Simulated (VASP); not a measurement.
# Ti18H in VASP: a series of runs

Runs on Ti18H. Level: PBE+D3(BJ). Tasks: single point.

Program: VASP 6.6.1. These are calculated values, not measurements. Logs are shortened: lines on timing, memory, paths and dates and some standing lists are left out, and cuts for length are marked.

**1. The cell of the first run**

The cell holds a slab with vacuum, 19 atoms: a = 5.900 Å, b = 8.850 Å, c = 15.685 Å, α = 90.00°, β = 90.00°, γ = 60.00°.

**2. Single point, PBE+D3(BJ)**

Input file INCAR:

```
SYSTEM = Ti18H
PREC = Accurate
ENCUT = 400
EDIFF = 1E-6
ISMEAR = -1
SIGMA = 0.1
LREAL = .False.
LASPH = .True.
NELM = 120
ALGO = Normal
ISIF = 2
LWAVE = .False.
LCHARG = .False.
GGA = PE
IVDW = 12
NBANDS = 124
GGA_COMPAT = .False.
NELMDL = -8
```

Input file KPOINTS:

```
Automatic mesh
0
Gamma
  1 1 1
  0 0 0
```

Input file POSCAR:

```
Ti18H
1.0
    5.9000000000      0.0000000000      0.0000000000
    4.4250000000      7.6643250000      0.0000000000
    0.0000000000      0.0000000000     15.6846000000
Ti H
18 1
Direct
    0.0000000000      0.0000000000      0.0637568060
    0.5000000000      0.0000000000      0.0637568060
    0.0000000000      0.3333333333      0.0637568060
    0.5000000000      0.3333333333      0.0637568060
    0.0000000000      0.6666666667      0.0637568060
    0.5000000000      0.6666666667      0.0637568060
   -0.1683298275      0.2231251937      0.2030197774
    0.3345635500      0.2220314248      0.2039119263
   -0.1648341158      0.5556341883      0.2032646035
    0.3329572901      0.5540286979      0.2036260408
   -0.1641053920      0.8869678674      0.2032114303
    0.3304744422      0.8912607438      0.2028485903
   -0.0029294093      0.0015316417      0.3432371243
    0.5042543530     -0.0026401542      0.3424298356
    0.0023408896      0.3359592658      0.3447544088
    0.4946202055      0.3355005170      0.3457414279
    0.0032376604      0.6625421025      0.3456753758
    0.4993419906      0.6682366679      0.3412338217
    0.1665055645      0.4438343885      0.4138306364
```

Potentials or basis: VASP PAW PBE potentials, release 64 (Ti_sv, H).

On the command line:

```
$ cat potpaw_PBE.64/Ti_sv/POTCAR potpaw_PBE.64/H/POTCAR > POTCAR
$ mpirun -np 1 vasp_gam > vasp.out
```

OUTCAR:

```text
SYSTEM = Ti18H
   PREC = Accurate
   ENCUT = 400
   EDIFF = 1E-6
   ISMEAR = -1
   LREAL = .False.
   LASPH = .True.
   NELM = 120
   ISIF = 2
   GGA = PE
   IVDW = 12
   NELMDL = -8
 IVDW          = 12

 ion  position               nearest neighbor table
   1  0.000  0.000  0.064-  12 2.76  11 2.77   7 2.77
   2  0.500  0.000  0.064-  12 2.77   8 2.78  11 2.78
   3  0.000  0.333  0.064-   7 2.77   9 2.77   8 2.78
   4  0.500  0.333  0.064-   7 2.76  10 2.77   8 2.78
   5  0.000  0.667  0.064-  11 2.76   9 2.77  10 2.78
   6  0.500  0.667  0.064-   9 2.78  12 2.78  10 2.79
   7  0.832  0.223  0.203-   4 2.76   3 2.77   1 2.77  13 2.78  15 2.82  16 2.82
   8  0.335  0.222  0.204-  14 2.77   4 2.78   2 2.78   3 2.78  15 2.79  16 2.79
   9  0.835  0.556  0.203-  18 2.76   5 2.77   3 2.77   6 2.78  15 2.79  17 2.79
  10  0.333  0.554  0.204-  18 2.76   4 2.77   5 2.78   6 2.79  16 2.79  17 2.79
  11  0.836  0.887  0.203-   5 2.76  14 2.76   1 2.77  13 2.78   2 2.78  17 2.82
  12  0.330  0.891  0.203-   1 2.76  18 2.76   2 2.77  14 2.77   6 2.78  13 2.78
  13  0.997  0.002  0.343-  11 2.78   7 2.78  12 2.78
  14  0.504  0.997  0.342-  11 2.76   8 2.77  12 2.77
  15  0.002  0.336  0.345-   9 2.79   8 2.79   7 2.82  17 2.89  16 2.90
  16  0.495  0.336  0.346-  10 2.79   8 2.79   7 2.82  17 2.90  15 2.90
  17  0.003  0.663  0.346-  10 2.79   9 2.79  11 2.82  15 2.89  16 2.90
  18  0.499  0.668  0.341-   9 2.76  12 2.76  10 2.76
  19  0.167  0.444  0.414-

  LATTYP: Found a simple monoclinic cell.
 ALAT       =     5.9000000000
 B/A-ratio  =     2.6584067797
 C/A-ratio  =     1.3228756849
 COS(beta)  =    -0.1889822323

  Lattice vectors:

 A1 = (   5.9000000000,   0.0000000000,   0.0000000000)
 A2 = (   0.0000000000,   0.0000000000, -15.6846000000)
 A3 = (  -1.4750000000,   7.6643250000,   0.0000000000)

Analysis of symmetry for initial positions (statically):
=====================================================================
 Subroutine PRICEL returns:
 Original cell was already a primitive cell.

 Routine SETGRP: Setting up the symmetry group for a
 simple monoclinic supercell.

 Subroutine GETGRP returns: Found  1 space group operations
 (whereof  1 operations were pure point group operations)
 out of a pool of  4 trial point group operations.

The static configuration has the point symmetry C_1 .

Analysis of symmetry for dynamics (positions and initial velocities):
=====================================================================
 Subroutine PRICEL returns:
 Original cell was already a primitive cell.

 Routine SETGRP: Setting up the symmetry group for a
[... 116 lines left out ...]
   EDIFF  = 0.1E-05   stopping-criterion for ELM
   LREAL  =      F    real-space projection
[... 7 lines left out ...]
   TEBEG  =    0.0;   TEEND  =   0.0 temperature during run
   PSTRESS=    0.0 pullay stress
   NELECT =     217.0000    total number of electrons
   NUPDOWN=      -1.0000    fix difference up-down
   EMIN   =  10.00;   EMAX   =-10.00  energy-range for DOS
   EFERMI =   0.00;   METHOD = LEGACY
   ISMEAR =    -1;   SIGMA  =   0.10  broadening in eV -4-tet -1-fermi 0-gaus
   EFERMI_NEDOS =   21; number of points for ismear=-14 and -15
   IALGO  =     38    algorithm
   IMIX   =      4    mixing-type and parameters
     AMIX     =   0.40;   BMIX     =  1.00
     AMIX_MAG =   1.60;   BMIX_MAG =  1.00
  volume/ion in A,a.u.               =      37.33       251.91
  Fermi-wavevector in a.u.,A,eV,Ry     =   1.103134  2.084621 16.556994  1.216905
  Thomas-Fermi vector in A             =   2.239588
   LORBIT       =      0    0 simple, 1 ext, 2 COOP (PROOUT), +10 PAW based schemes
   GGA     = PE    functional components
   LHFCALC =     F    Hartree Fock is set to
   AEXX    =    0.0000 exact exchange contribution
   IVDW    =    12    specifies the selected vdW correction
   LEPSILON=     F    determine dielectric tensor
   LRPA    =     F    only Hartree local field effects (RPA)
 non-spin polarized calculation
  energy-cutoff  :      400.00
  volume of cell :      709.25
 maximum number of plane-waves:      6440
 NGX is ok and might be reduce to    40
   NGX = 19   NGY = 29   NGZ = 51

 number of electron     217.0000060 magnetization

 Free energy of the ion-electron system (eV)
  ---------------------------------------------------
  ext. energy  EPLUGINS =         0.00000000
  ---------------------------------------------------
  free energy    TOTEN  =      -136.93031383 eV

  energy without entropy =     -135.69152423  energy(sigma->0) =     -136.31091903

 E-fermi :   1.3807     XC(G=0):  -6.3195

 val. band max:        1.3571798735   @ k =   0.0000   0.0000   0.0000
 cond. band min:       1.3883025663   @ k =   0.0000   0.0000   0.0000
 fundamental gap:      0.0311226929
 Fermi energy:         1.3807020568

 k-point     1 :       0.0000    0.0000    0.0000
  band No.  band energies     occupation
      1     -55.6674      2.00000
      2     -55.6365      2.00000
      3     -55.6068      2.00000
      4     -55.5967      2.00000
      5     -55.5864      2.00000
      6     -55.5767      2.00000
[... 112 lines left out ...]
    119       1.8415      0.01975
    120       1.9113      0.00987
 [bands above 120 left out]

------------------------ aborting loop because EDIFF is reached ----------------------------------------

 Edisp (eV)   -7.44826

 E8    (eV) :    -3.6666

  FORCE on cell =-STRESS in cart. coord.  units (eV):
  Direction    XX          YY          ZZ          XY          YZ          ZX
  --------------------------------------------------------------------------------------
  -------------------------------------------------------------------------------------
  Total     -56.77857    -1.75909     6.22774     0.33949     0.47258    -0.35197
  in kB    -128.26131    -3.97373    14.06831     0.76690     1.06754    -0.79509
  external pressure =      -39.39 kB  Pullay stress =        0.00 kB

 VOLUME and BASIS-vectors are now :
 -----------------------------------------------------------------------------
  energy-cutoff  :      400.00
  volume of cell :      709.25
      direct lattice vectors                 reciprocal lattice vectors
     5.900000000  0.000000000  0.000000000     0.169491525 -0.097855976  0.000000000
     4.425000000  7.664325000  0.000000000     0.000000000  0.130474634  0.000000000
     0.000000000  0.000000000 15.684600000     0.000000000  0.000000000  0.063756806

 POSITION                                       TOTAL-FORCE (eV/Angst)
 -----------------------------------------------------------------------------------
      0.00000      0.00000      1.00000         0.184653     -0.144546     -0.410126
      2.95000      0.00000      1.00000         0.204821     -0.182870     -0.332181
      1.47500      2.55477      1.00000         0.201986     -0.192861     -0.247523
      4.42500      2.55477      1.00000         0.143495     -0.185990     -0.289214
      2.95000      5.10955      1.00000         0.206483     -0.171018     -0.337245
      5.90000      5.10955      1.00000         0.173204     -0.202059     -0.339346
[... 11 lines left out ...]
      5.90306      5.12158      5.35212         0.266329     -0.417837      0.584220
      2.94635      3.40169      6.49077        -0.126393      0.268266      0.175913
 -----------------------------------------------------------------------------------
    total drift:                               -0.000421     -0.000929      0.005057

  FREE ENERGIE OF THE ION-ELECTRON SYSTEM (eV)
  ---------------------------------------------------
  free  energy   TOTEN  =      -144.3785711467 eV

  energy  without entropy=     -143.1397815462  energy(sigma->0) =     -143.75917635
```

stdout:

```text
POSCAR found type information on POSCAR TiH
 POSCAR found :  2 types and      19 ions
 scaLAPACK will be used
 -----------------------------------------------------------------------------
|                                                                             |
|                                                                             |
|     You have a (more or less) 'large supercell' and for larger cells it     |
|     might be more efficient to use real-space projection operators.         |
|     Therefore, try LREAL= Auto in the INCAR file.                           |
|     Mind: For very accurate calculation, you might also keep the            |
|     reciprocal projection scheme (i.e. LREAL=.FALSE.).                      |
|                                                                             |
 -----------------------------------------------------------------------------

 LDA part: xc-table for (Slater+PW92), standard interpolation
 POSCAR, INCAR and KPOINTS ok, starting setup
 FFT: planning ... GRIDC
 FFT: planning ... GRID_SOFT
 FFT: planning ... GRID
 WAVECAR not read
 entering main loop
```

Run time: 9.6 min. Hardware: 1 thread of Intel Xeon 8259CL, shared host; peak memory 0.53 GiB.

Results:

- Free energy: -144.3786 eV
- Largest force: 0.766 eV/Å
- Band gap on the k mesh: zero (an odd number of electrons rules out a gap without spin polarisation)
- Dispersion energy per atom: -0.392 eV

Forces on the atoms (eV/Å):
```
Ti   0.185 -0.145 -0.410
Ti   0.205 -0.183 -0.332
Ti   0.202 -0.193 -0.248
Ti   0.143 -0.186 -0.289
Ti   0.206 -0.171 -0.337
Ti   0.173 -0.202 -0.339
Ti  -0.363  0.323  0.142
Ti  -0.368  0.397 -0.078
Ti  -0.327  0.346  0.144
Ti  -0.370  0.336  0.028
Ti  -0.337  0.455 -0.073
Ti  -0.361  0.219  0.006
Ti   0.039 -0.162  0.117
Ti   0.094 -0.009  0.430
Ti   0.457 -0.349  0.124
Ti  -0.033 -0.214  0.157
Ti   0.314 -0.112  0.198
Ti   0.266 -0.418  0.584
H   -0.126  0.268  0.176
```

Levels at points of the mesh, in eV from the Fermi level:
| k point | band 108 | band 109 | band 110 | band 111 | band 112 | band 113 |
| --- | --- | --- | --- | --- | --- | --- |
| (0.00, 0.00, 0.00) | -0.08 | -0.04 | -0.02 | 0.01 | 0.24 | 0.28 |

Caveat: the k points lie up to 1.08 Å⁻¹ apart, too coarse for converged energies and pressures of a metal.

**3. Single point, PBE+D3(BJ)**

Input file INCAR:

```
PREC     = Accurate       # precision mode
ENCUT    = 400            # plane-wave cutoff, eV
EDIFF    = 1E-6           # SCF threshold, eV
ISMEAR   = -1             # smearing method
SIGMA    = 0.1            # smearing width, eV
LREAL    = False          # projectors in reciprocal space
LASPH    = True           # aspherical terms in the spheres
NELM     = 120            # most SCF steps
ALGO     = Normal         # electronic algorithm
ISIF     = 2              # what is computed and relaxed
LWAVE    = False          # write WAVECAR
LCHARG   = False          # write CHGCAR
GGA      = PE             # functional
IVDW     = 12             # dispersion correction
NBANDS   = 124            # bands
GGA_COMPAT= False        
NELMDL   = -8
```

Input file KPOINTS:

```
Automatic mesh
0
Gamma
  1 1 1
```

Input file POSCAR:

```
Ti18H
1.0
    5.9000000000      0.0000000000      0.0000000000
    4.4250000000      7.6643250000      0.0000000000
    0.0000000000      0.0000000000     15.6846000000
Ti H
18 1
Direct
    0.0000000000      0.0000000000      0.0637568060
    0.5000000000      0.0000000000      0.0637568060
    0.0000000000      0.3333333333      0.0637568060
    0.5000000000      0.3333333333      0.0637568060
    0.0000000000      0.6666666667      0.0637568060
    0.5000000000      0.6666666667      0.0637568060
   -0.2504085900      0.3342580071      0.2099104854
    0.2525624278      0.3362534861      0.2072895707
   -0.2612854120      0.6671624703      0.2079090955
    0.2398619987      0.6691736063      0.2083256825
   -0.2583914613      1.0004952817      0.2083808959
    0.2418229522      1.0007651033      0.2091441924
   -0.0107855781     -0.0165206982      0.3545809265
    0.4958924205     -0.0198802895      0.3554615355
    0.0354768452      0.2870830765      0.3502720503
    0.4903572632      0.2871168694      0.3512179463
   -0.0072073869      0.6454173068      0.3496613876
    0.4963234315      0.6529879670      0.3486377083
    0.1355663729      0.4335435932      0.4180911850
```

Potentials or basis: VASP PAW PBE potentials, release 64 (Ti_sv, H).

On the command line:

```
$ cat potpaw_PBE.64/Ti_sv/POTCAR potpaw_PBE.64/H/POTCAR > POTCAR
$ mpirun -np 1 vasp_gam > vasp.out
```

OUTCAR:

```text
PREC = Accurate
   ENCUT = 400
   EDIFF = 1E-6
   ISMEAR = -1
   LREAL = False
   LASPH = True
   NELM = 120
   ISIF = 2
   GGA = PE
   IVDW = 12
   NELMDL = -8
 IVDW          = 12

 ion  position               nearest neighbor table
   1  0.000  0.000  0.064-  12 2.69  11 2.73
   2  0.500  0.000  0.064-  11 2.68  12 2.74
   3  0.000  0.333  0.064-   8 2.71   7 2.73
   4  0.500  0.333  0.064-   8 2.68   7 2.73
   5  0.000  0.667  0.064-  10 2.68   9 2.74
   6  0.500  0.667  0.064-   9 2.66  10 2.73
[... 351 lines left out ...]
  Total     -65.49048   -17.62004     0.43288    -0.80534     0.36739     0.37806
  in kB    -147.94129   -39.80321     0.97787    -1.81924     0.82993     0.85403
  external pressure =      -62.26 kB  Pullay stress =        0.00 kB

 VOLUME and BASIS-vectors are now :
 -----------------------------------------------------------------------------
  energy-cutoff  :      400.00
  volume of cell :      709.25
      direct lattice vectors                 reciprocal lattice vectors
     5.900000000  0.000000000  0.000000000     0.169491525 -0.097855976  0.000000000
     4.425000000  7.664325000  0.000000000     0.000000000  0.130474634  0.000000000
     0.000000000  0.000000000 15.684600000     0.000000000  0.000000000  0.063756806

 POSITION                                       TOTAL-FORCE (eV/Angst)
 -----------------------------------------------------------------------------------
      0.00000      0.00000      1.00000        -0.010824     -0.023777     -0.050866
      2.95000      0.00000      1.00000        -0.058195     -0.000222     -0.127309
      1.47500      2.55477      1.00000        -0.033098     -0.051538      0.050991
      4.42500      2.55477      1.00000         0.074043     -0.076768      0.005463
      2.95000      5.10955      1.00000         0.051143      0.063247     -0.029298
      5.90000      5.10955      1.00000         0.010667      0.037467     -0.012513
[... 11 lines left out ...]
      5.81778      5.00471      5.46824        -0.013877     -0.060142      0.227967
      2.71827      3.32282      6.55759         0.063969     -0.043792     -0.086845
 -----------------------------------------------------------------------------------
    total drift:                               -0.002370     -0.002310      0.003797

  FREE ENERGIE OF THE ION-ELECTRON SYSTEM (eV)
  ---------------------------------------------------
  free  energy   TOTEN  =      -145.2850590150 eV

  energy  without entropy=     -143.9441438502  energy(sigma->0) =     -144.61460143
```

OSZICAR:

```text
N       E                     dE             d eps       ncg     rms          rms(c)
DAV:   1     0.308652692830E+04    0.30865E+04   -0.11702E+05   248   0.170E+03
DAV:   2     0.294336829268E+03   -0.27922E+04   -0.27571E+04   248   0.593E+02
DAV:   3    -0.715316897172E+02   -0.36587E+03   -0.35558E+03   392   0.188E+02
[... 31 lines left out ...]
DAV:  35    -0.137936436245E+03   -0.11065E-04   -0.11926E-05   272   0.175E-02    0.620E-03
DAV:  36    -0.137936438554E+03   -0.23089E-05   -0.56061E-06   232   0.148E-02    0.715E-03
DAV:  37    -0.137936441014E+03   -0.24600E-05   -0.29190E-06   200   0.100E-02    0.543E-03
DAV:  38    -0.137936442710E+03   -0.16958E-05   -0.23376E-06   184   0.892E-03    0.403E-03
DAV:  39    -0.137936443563E+03   -0.85362E-06   -0.13685E-06   144   0.776E-03
   1 F= -.14528506E+03 E0= -.14461460E+03  d E =-.134092E+01
```

It took 9.3 min on 1 thread of Intel Xeon 8259CL, shared host; peak memory 0.55 GiB.

Results:

| Quantity | Value |
| --- | --- |
| Free energy | -145.2851 eV |
| Largest force | 0.432 eV/Å |
| Band gap on the k mesh | zero (an odd number of electrons rules out a gap without spin polarisation) |
| Dispersion energy per atom | -0.387 eV |

Forces in eV/Å, atoms in the order of the input:
```
Ti  -0.011 -0.024 -0.051
Ti  -0.058  0.000 -0.127
Ti  -0.033 -0.052  0.051
Ti   0.074 -0.077  0.005
Ti   0.051  0.063 -0.029
Ti   0.011  0.037 -0.013
Ti  -0.106  0.009 -0.065
Ti  -0.088 -0.007 -0.206
Ti   0.004  0.041 -0.192
Ti  -0.074  0.032 -0.196
Ti   0.040 -0.077 -0.105
Ti   0.006 -0.089 -0.132
Ti   0.016 -0.044  0.104
Ti   0.082 -0.159  0.132
Ti  -0.151  0.188  0.158
Ti   0.230  0.233  0.281
Ti  -0.042  0.026  0.243
Ti  -0.014 -0.060  0.228
H    0.064 -0.044 -0.087
```

Levels at points of the mesh, in eV from the Fermi level:
```
           k point  band 104  band 105  band 106  band 107  band 108  band 109  band 110  band 111  band 112  band 113
(0.00, 0.00, 0.00)     -0.25     -0.21     -0.08     -0.07     -0.01      0.02      0.04      0.07      0.14      0.19
```

Caveat: the k points lie up to 1.08 Å⁻¹ apart, too coarse for converged energies and pressures of a metal.

**4. Single point, PBE+D3(BJ)**

Input file INCAR:

```
  ALGO = Normal
  EDIFF = 1E-6
  ENCUT = 400
  GGA = PE
  GGA_COMPAT = False
  ISIF = 2
  ISMEAR = -1
  IVDW = 12
  LASPH = True
  LCHARG = False
  LREAL = False
  LWAVE = False
  NBANDS = 124
  NELM = 120
  NELMDL = -8
  PREC = Accurate
  SIGMA = 0.1
```

Input file KPOINTS:

```
k-points
0
Gamma
  1 1 1
```

Input file POSCAR:

```
Ti18H
1.0
    5.9000000000      0.0000000000      0.0000000000
    4.4250000000      7.6643250000      0.0000000000
    0.0000000000      0.0000000000     15.6846000000
Ti H
18 1
Direct
    0.0000000000      0.0000000000      0.0637568060
    0.5000000000      0.0000000000      0.0637568060
    0.0000000000      0.3333333333      0.0637568060
    0.5000000000      0.3333333333      0.0637568060
    0.0000000000      0.6666666667      0.0637568060
    0.5000000000      0.6666666667      0.0637568060
   -0.2559117999      0.3303976541      0.2076211698
    0.2436831021      0.3307739429      0.2059191181
   -0.2417822638      0.6625700241      0.2101665328
    0.2581176494      0.6627733036      0.2097248894
   -0.2657920338      0.9983317513      0.2089223187
    0.2333175337      0.9976073562      0.2093213726
   -0.0427982705      0.0013237956      0.3505747676
    0.4689314885      0.0027684108      0.3530318274
    0.0015586005      0.3382870638      0.3544863752
    0.4719182915      0.3328409221      0.3552586614
    0.0212420966      0.6428121198      0.3547712406
    0.5185745977      0.6365662991      0.3539612741
    0.3283532706      0.2136069386      0.4240420540
```

On the command line:

```
$ cat potpaw_PBE.64/Ti_sv/POTCAR potpaw_PBE.64/H/POTCAR > POTCAR
$ mpirun -np 1 vasp_gam > vasp.out
```

Wall time 9.4 min (1 thread of Intel Xeon 8259CL, shared host); peak memory 0.55 GiB.

Results (log left out):

```
Free energy                : -145.3291 eV
Largest force              : 0.238 eV/Å
Band gap on the k mesh     : zero (an odd number of electrons rules out a gap without spin polarisation)
Dispersion energy per atom : -0.385 eV
```

Forces in eV/Å, atoms in the order of the input:
```
Ti   0.094  0.002  0.079
Ti   0.052  0.000  0.057
Ti  -0.066  0.040 -0.156
Ti  -0.025  0.037 -0.208
Ti  -0.061 -0.013  0.028
Ti  -0.067  0.037  0.109
Ti  -0.013  0.066  0.008
Ti   0.000 -0.075 -0.007
Ti  -0.031 -0.014  0.012
Ti  -0.022  0.008 -0.002
Ti  -0.023 -0.029 -0.059
Ti  -0.023  0.020 -0.029
Ti   0.022  0.043  0.058
Ti  -0.005  0.031  0.019
Ti  -0.024  0.030  0.021
Ti   0.082  0.023  0.009
Ti   0.043  0.043  0.014
Ti   0.046 -0.015  0.024
H    0.021 -0.236  0.025
```

Levels at points of the mesh, in eV from the Fermi level:
| k point | band 105 | band 106 | band 107 | band 108 | band 109 | band 110 | band 111 | band 112 |
| --- | --- | --- | --- | --- | --- | --- | --- | --- |
| (0.00, 0.00, 0.00) | -0.17 | -0.12 | -0.06 | -0.06 | 0.02 | 0.03 | 0.07 | 0.17 |

Caveat: the k points lie up to 1.08 Å⁻¹ apart, too coarse for converged energies and pressures of a metal.

(Continued in part 2 of 2.)
